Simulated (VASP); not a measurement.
A 63-atom supercell of GaP (zinc blende) holds P vacancy in charge state +1. Its atoms are relaxed twice with PBE, for total moments of 0 and 2 μB, and each energy is then a single HSE06 calculation at the PBE geometry. Level of theory: HSE06 screened hybrid, VASP's PBE PAW potentials (set 64) (plane waves; VASP). Run with PREC = Normal, LREAL = Auto, ISYM = 0, NELECT = 250.0, EDIFF = 1E-5, 400 eV cut-off, 1×1×1 Γ-centred mesh, Gaussian smearing of 0.050 eV, potentials Ga P.

The cell is charged, with a uniform compensating background. The supercell is sampled at Γ alone, which is coarse: total energies, pressure and levels can be off, energies of defects by several tenths of an eV.

Which spin state lies lower, and by how much?

The state with 0 μB lies lower, by 1.95 eV.

The cell is a supercell with a defect, built from GaP (zinc blende). The cell's shape and the atomic positions come from PBE relaxations.
